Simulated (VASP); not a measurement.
OSZICAR of a VASP run on SrO (rock salt):

OSZICAR:
```
       N       E                     dE             d eps       ncg     rms          rms(c)
DAV:   1     0.808017147803E+02    0.80802E+02   -0.87767E+03   840   0.131E+03
DAV:   2    -0.104828970394E+02   -0.91285E+02   -0.84636E+02  1180   0.257E+02
DAV:   3    -0.141467988840E+02   -0.36639E+01   -0.36372E+01  1112   0.496E+01
DAV:   4    -0.142250182516E+02   -0.78219E-01   -0.78190E-01  1128   0.645E+00
DAV:   5    -0.142257116334E+02   -0.69338E-03   -0.69338E-03  1064   0.555E-01    0.177E+01
DAV:   6    -0.121243005509E+02    0.21014E+01   -0.10291E+01   964   0.246E+01    0.211E+01
DAV:   7    -0.120224315813E+02    0.10187E+00   -0.55211E-01  1048   0.669E+00    0.121E+01
DAV:   8    -0.120147159975E+02    0.77156E-02   -0.13221E-01   884   0.404E+00    0.914E-01
DAV:   9    -0.120151039754E+02   -0.38798E-03   -0.13301E-02  1108   0.996E-01    0.205E-01
DAV:  10    -0.120157100911E+02   -0.60612E-03   -0.12090E-03   892   0.350E-01    0.480E-02
DAV:  11    -0.120158270311E+02   -0.11694E-03   -0.17636E-04  1004   0.117E-01    0.473E-02
DAV:  12    -0.120158368705E+02   -0.98394E-05   -0.19082E-05  1004   0.433E-02    0.176E-02
DAV:  13    -0.120158373569E+02   -0.48638E-06   -0.28845E-06  1020   0.187E-02    0.225E-03
DAV:  14    -0.120158372347E+02    0.12222E-06   -0.21417E-07   932   0.452E-03    0.125E-03
DAV:  15    -0.120158371356E+02    0.99053E-07   -0.29326E-08   612   0.162E-03
   1 F= -.12015837E+02 E0= -.12015837E+02  d E =-.269734E-17
```

Problem. Which electronic solver shows in the log?

Solution. It is blocked Davidson (ALGO = Normal, or the opening steps of other solvers). The INCAR had ALGO = Normal.

Problem. Can the final energy be trusted as converged?

Solution. Self-consistency was reached. It stopped with EDIFF = 1E-7, NELM = 100 (PBE GGA, plane waves, VASP's PBE PAW potentials (set 64)).

The compound is SrO in the rock salt structure. This cell is one point of a volume scan, at 0.94 of the reference volume.
